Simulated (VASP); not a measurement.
Consider the following.

```
CELL_PARAMETERS angstrom
      2.80490     0.00000     0.00000
     -1.40245     2.42911     0.00000
      0.00000     0.00000    31.21011
ATOMIC_POSITIONS crystal
  Pt 0.00000 0.00000 0.27970
  Pt 0.66667 0.33333 0.35371
  Pt 0.33333 0.66667 0.42683
  Pt 0.00000 0.00000 0.50000
  Pt 0.66667 0.33333 0.57317
  Pt 0.33333 0.66667 0.64629
  Pt 0.00000 0.00000 0.72030
```

All values below come from PBE GGA, VASP's PBE PAW potentials (set 64) (plane waves; VASP). Numerical set-up: PREC = Normal, 400 eV cut-off, 11×11×1 Γ-centred mesh, first-order Methfessel-Paxton smearing of 0.10 eV, potentials Pt.

Unless said otherwise, spin-orbit coupling is left out, though it shifts the bands of the heavy elements here.

Problem. Predict the energy per atom (σ→0), band gap (on the k-mesh) with the smallest direct gap where there is one.

Solution. 
```
Item                                                        Result
------------------------  ----------------------------------------
band gap (on the k-mesh)  none (metal, semimetal or under 0.01 eV)
energy per atom (σ→0)                               -5.914 eV/atom
```

The absolute energy has meaning only against runs of the same code, potentials and settings.

The cell is a thin slab with vacuum, built from Pt (fcc): (111) face. VASP warned that the highest band is occupied, so more bands are needed.
